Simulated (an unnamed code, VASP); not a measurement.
# TePt16 (Te/Pt(100)) in two plane-wave programs

Wanted: the spread between two codes on one cell, functional and k mesh. The cell is taken from a series of runs on this material, whose earlier steps may have relaxed, scaled, displaced or heated it; both programs get it as it stands.

Method: plane waves, with VASP 6.6.1 beside it; r2SCAN, in the unnamed code.

### 1. Set-up

The cell holds 17 atoms: 16 Pt and 1 Te. Cell: a = 5.544 Å, b = 5.544 Å, c = 26.032 Å, α = 90.0°, β = 90.0°, γ = 90.0°. Vacuum lies along c.

### 2. VASP: single point, r2SCAN

A single point takes one fixed geometry, so differences don't come from the geometry; what else differs is listed under the comparison.

Lines of VASP's logs that name or quote its potential files are left out.

INCAR

```
SYSTEM = TePt16
PREC = Accurate
ENCUT = 440
EDIFF = 1E-06
NELM = 300
ISMEAR = -1
SIGMA = 0.1
LREAL = .FALSE.
ALGO = Normal
METAGGA = R2SCAN
LASPH = .TRUE.
NBANDS = 102
LORBIT = 11
LWAVE = .FALSE.
LCHARG = .FALSE.
ISIF = 2
LDIPOL = .TRUE.
IDIPOL = 3
DIPOL = 0.5 0.5 0.471
LVHAR = .TRUE.
GGA_COMPAT = .FALSE.
NELMDL = -8
LMIXTAU = .TRUE.
KPAR = 4
AMIX = 0.1
BMIX = 1E-04
```

POSCAR

```
TePt16
1.0
    5.5437171646      0.0000000000      0.0000000000
    0.0000000000      5.5437171646      0.0000000000
    0.0000000000      0.0000000000     26.0324954228
Pt Te
16 1
Direct
    0.2500000000      0.2500000000      0.3457217548
    0.0000000000      0.0000000000      0.4210122703
    0.2500000000      0.2500000000      0.4976603011
    0.9934583970      0.9934583970      0.5772912620
    0.2500000000      0.7500000000      0.3457217548
    0.0000000000      0.5000000000      0.4210122703
    0.2500000000      0.7500000000      0.4981651932
    0.9934583970      0.5065416030      0.5772912620
    0.7500000000      0.2500000000      0.3457217548
    0.5000000000      0.0000000000      0.4210122703
    0.7500000000      0.2500000000      0.4981651932
    0.5065416030      0.9934583970      0.5772912620
    0.7500000000      0.7500000000      0.3457217548
    0.5000000000      0.5000000000      0.4210122703
    0.7500000000      0.7500000000      0.5004893419
    0.5065416030      0.5065416030      0.5772912620
    0.2500000000      0.2500000000      0.6423498240
```

KPOINTS

```
Automatic mesh
0
Gamma
6 6 1
0 0 0
```

The projector-augmented-wave data sets are Pt and Te (PBE family, release 64).

The run is started by

```bash
mpirun -np 4 vasp_std
```

Numbers of over 12 decimals in the logs are rounded to 6 here.

The program printed:

```text
[banner, memory and clock lines left out]
running    4 mpi-ranks, on    1 nodes
 distrk:  each k-point on    1 cores,    4 groups
 distr:  one band on    1 cores,    1 groups

 POSCAR found type information on POSCAR PtTe
 POSCAR found :  2 types and      17 ions
|                                                                             |
|               ----> ADVICE to this user running VASP <----                  |
|                                                                             |
|     You have a (more or less) 'large supercell' and for larger cells it     |
|     might be more efficient to use real-space projection operators.         |
|     Therefore, try LREAL= Auto in the INCAR file.                           |
|     Mind: For very accurate calculation, you might also keep the            |
|     reciprocal projection scheme (i.e. LREAL=.FALSE.).                      |
|                                                                             |

|                                                                             |
|               ----> ADVICE to this user running VASP <----                  |
|                                                                             |
|     You enforced a specific xc type in the INCAR file but a different       |
|     [... a line on the potential file left out ...]
|     I HOPE YOU KNOW WHAT YOU ARE DOING!                                     |
|                                                                             |

 LDA part: xc-table for (None), standard interpolation
 POSCAR, INCAR and KPOINTS ok, starting setup
 FFT: planning ... GRIDC
 FFT: planning ... GRID_SOFT
 FFT: planning ... GRID
 WAVECAR not read
 entering main loop
       N       E                     dE             d eps       ncg     rms          rms(c)
DAV:   1     0.304511921384E+03    0.30451E+03   -0.65701E+04  2040   0.121E+03
DAV:   2    -0.813988065768E+03   -0.11185E+04   -0.10382E+04  2536   0.262E+02
DAV:   3    -0.897795956464E+03   -0.83808E+02   -0.77192E+02  2400   0.681E+01
DAV:   4    -0.900718300537E+03   -0.29223E+01   -0.28573E+01  2600   0.125E+01
DAV:   5    -0.900791144451E+03   -0.72844E-01   -0.72650E-01  2568   0.206E+00
DAV:   6    -0.900794192670E+03   -0.30482E-02   -0.30472E-02  2702   0.387E-01
DAV:   7    -0.900794309803E+03   -0.11713E-03   -0.11711E-03  2608   0.691E-02
DAV:   8    -0.900794315822E+03   -0.60196E-05   -0.60198E-05  2406   0.139E-02    0.436E+01
DAV:   9    -0.852224800690E+03    0.48570E+02   -0.16766E+01  2238   0.179E+01    0.430E+01
DAV:  10    -0.856705500921E+03   -0.44807E+01   -0.40775E+01  2492   0.314E+01    0.466E+01
DAV:  11    -0.844865090842E+03    0.11840E+02   -0.26125E+01  2522   0.272E+01    0.338E+01
DAV:  12    -0.838446199100E+03    0.64189E+01   -0.21751E+01  2266   0.178E+01    0.194E+01
DAV:  13    -0.842332735954E+03   -0.38865E+01   -0.53052E+00  2244   0.122E+01    0.189E+01
DAV:  14    -0.844506610402E+03   -0.21739E+01   -0.10007E+01  2316   0.121E+01    0.151E+01
[...]
DAV:  24    -0.845202555190E+03   -0.24113E-02   -0.18825E-04  2172   0.645E-02    0.553E-02
DAV:  25    -0.845204390290E+03   -0.18351E-02   -0.55290E-04  2106   0.909E-02    0.239E-02
DAV:  26    -0.845204292910E+03    0.97380E-04   -0.44220E-05  2504   0.206E-02    0.198E-02
DAV:  27    -0.845204407508E+03   -0.11460E-03   -0.26546E-05  2094   0.186E-02    0.184E-02
DAV:  28    -0.845204403278E+03    0.42298E-05   -0.10206E-05  2186   0.117E-02    0.684E-03
DAV:  29    -0.845204409824E+03   -0.65457E-05   -0.33143E-06  1768   0.681E-03    0.650E-03
DAV:  30    -0.845204411439E+03   -0.16152E-05   -0.36064E-06  1852   0.722E-03    0.224E-03
DAV:  31    -0.845204412362E+03   -0.92351E-06   -0.69780E-07  1288   0.372E-03
   1 F= -.84520441E+03 E0= -.84481316E+03  d E =-.782510E+00
```

Parts of OUTCAR (step 2):

```text
ion  position               nearest neighbor table
   1  0.250  0.250  0.346-   5 2.77   9 2.77   5 2.77   9 2.77  10 2.77  14 2.77   6 2.77   2 2.77

  LATTYP: Found a simple tetragonal cell.
 ALAT       =     5.5437171646
 C/A-ratio  =     4.6958556236

 Subroutine GETGRP returns: Found  8 space group operations
 (whereof  2 operations were pure point group operations)

The static configuration has the point symmetry C_1h.
 The point group associated with its full space group is C_4v.

 Found     10 irreducible k-points:

   k-points           NKPTS =     10   k-points in BZ     NKDIM =     10   number of bands    NBANDS=    102

   dimension x,y,z NGX =    40 NGY =   40 NGZ =  180
   dimension x,y,z NGXF=    80 NGYF=   80 NGZF=  360

   ENCUT  =  440.0 eV  32.34 Ry    5.69 a.u.   9.48  9.48 44.52*2*pi/ulx,y,z

   NELECT =     166.0000    total number of electrons

 k-points in reciprocal lattice and weights: Automatic mesh
   0.00000000  0.00000000  0.00000000       0.028
   0.16666667  0.00000000  0.00000000       0.111
   0.33333333  0.00000000  0.00000000       0.111
   0.50000000  0.00000000  0.00000000       0.056
   0.16666667  0.16666667  0.00000000       0.111
   0.33333333  0.16666667  0.00000000       0.222
   0.50000000  0.16666667  0.00000000       0.111
   0.33333333  0.33333333  0.00000000       0.111
   0.50000000  0.33333333  0.00000000       0.111
   0.50000000  0.50000000  0.00000000       0.028

 dipolmoment           0.000000      0.000000     -0.198551 electrons x Angstroem

 average (electrostatic) potential at core
       1 -78.5996       2 -79.2979       3 -79.1087       4 -78.9509       5 -78.6688
       6 -79.2979       7 -79.2416       8 -78.9509       9 -78.6688      10 -79.2979
      11 -79.2416      12 -78.9509      13 -78.6919      14 -79.2979      15 -79.2821
      16 -78.9509      17-100.0493

 E-fermi :   0.0711

 k-point     1 :       0.0000    0.0000    0.0000
  band No.  band energies     occupation
    ...
     77      -0.0631      1.58548
     78      -0.0631      1.58548
     79       0.0631      1.03988
     80       0.0631      1.03988
     81       0.1128      0.79460
     82       0.3386      0.12896
     83       0.3386      0.12896
     84       0.6789      0.00458
     85       0.6968      0.00383
     86       0.7305      0.00273
    ...

 k-point     2 :       0.1667    0.0000    0.0000
  band No.  band energies     occupation
    ...
     77      -0.2329      1.90866
     78      -0.2249      1.90142
     79      -0.0069      1.37151
     80      -0.0018      1.34910
     81       0.0660      1.02551
     82       0.2170      0.37729
     83       0.2996      0.18476
     84       0.3531      0.11252
     85       0.5058      0.02555
     86       0.5578      0.01528
    ...

 k-point     3 :       0.3333    0.0000    0.0000
  band No.  band energies     occupation
    ...
     81      -0.0691      1.60501
     82      -0.0234      1.44004
     83       0.0682      1.01452
     84       0.0854      0.92856
     85       0.1555      0.60146
     86       0.3068      0.17296
     87       0.3572      0.10817
     88       0.8597      0.00075
     89       1.0279      0.00014
     90       2.0197      0.00000
    ...

  Total      -14.0817450    -14.0817450     -6.0130692      0.0000000      0.0000000      0.0000000
  in kB      -28.2000012    -28.2000012    -12.0417292      0.0000000      0.0000000      0.0000000
  external PRESSURE =     -22.8139105 kB  Pullay stress =       0.0000000 kB

  energy-cutoff  :      440.00
  volume of cell :      800.05
      direct lattice vectors                 reciprocal lattice vectors
     5.543717165  0.000000000  0.000000000     0.180384383  0.000000000  0.000000000
     0.000000000  5.543717165  0.000000000     0.000000000  0.180384383  0.000000000
     0.000000000  0.000000000 26.032495423     0.000000000  0.000000000  0.038413528

 POSITION                                       TOTAL-FORCE (eV/Angst)
 -----------------------------------------------------------------------------------
      1.38593      1.38593      9.00000        -0.000000      0.000000     -0.025817
      0.00000      0.00000     10.96000        -0.038636     -0.038636      0.068870
      1.38593      1.38593     12.95534        -0.000000      0.000000     -0.114042
      5.50745      5.50745     15.02833         0.014675      0.014675     -0.100146
      1.38593      4.15779      9.00000        -0.000000      0.000000      0.230321
      0.00000      2.77186     10.96000        -0.038636      0.038636      0.068870
      1.38593      4.15779     12.96848        -0.000000      0.000000     -0.063509
      5.50745      2.80812     15.02833         0.014675     -0.014675     -0.100146
      4.15779      1.38593      9.00000        -0.000000      0.000000      0.230321
      2.77186      0.00000     10.96000         0.038636     -0.038636      0.068870
      4.15779      1.38593     12.96848        -0.000000      0.000000     -0.063509
      2.80812      5.50745     15.02833        -0.014675      0.014675     -0.100146
      4.15779      4.15779      9.00000        -0.000000      0.000000      0.297570
      2.77186      2.77186     10.96000         0.038636      0.038636      0.068870
      4.15779      4.15779     13.02899        -0.000000      0.000000      0.096879
      2.80812      2.80812     15.02833        -0.014675     -0.014675     -0.100146
      1.38593      1.38593     16.72197        -0.000000      0.000000     -0.463110
 -----------------------------------------------------------------------------------
    total drift:                               -0.000000     -0.000000     -0.000458

  FREE ENERGIE OF THE ION-ELECTRON SYSTEM (eV)
  ---------------------------------------------------
  free  energy   TOTEN  =      -845.2044123623 eV

  energy  without entropy=     -844.4219021507  energy(sigma->0) =     -844.81315726

 vacuum level on the upper side and lower side of the slab         4.664         5.833

 total charge
# of ion       s       p       d       tot
------------------------------------------
    1        0.623   0.401   8.052   9.076
    2        0.623   0.572   8.031   9.226
    3        0.606   0.530   8.056   9.191
    4        0.633   0.489   8.075   9.197
    5        0.625   0.402   8.046   9.073
    6        0.623   0.572   8.031   9.226
    7        0.618   0.550   8.030   9.198
    8        0.633   0.489   8.075   9.197
    9        0.625   0.402   8.046   9.073
   10        0.623   0.572   8.031   9.226
   11        0.618   0.550   8.030   9.198
   12        0.633   0.489   8.075   9.197
   13        0.621   0.404   8.045   9.070
   14        0.623   0.572   8.031   9.226
   15        0.636   0.570   8.048   9.254
   16        0.633   0.489   8.075   9.197
   17        1.379   1.885   0.093   3.356
--------------------------------------------------
tot         11.372   9.941 128.868 150.181

[... 3 further parts left out ...]
```

(Part 1 of 2 ends here.)

[Lines on the potential files, build, host, timing and source positions are cut from VASP's logs without a mark.]

[Logs are printed without paths, hosts, clocks, repeated set-up lines and the standing remarks that a program may print on its own settings, such as how far it seeks lower states.]

[Hosts, paths, dates, database ids (printed as entryN), source tags and the programs' standing remarks are cut or masked in the printed files.]

[VASP runs that did not converge can be left out without a line of their own.]
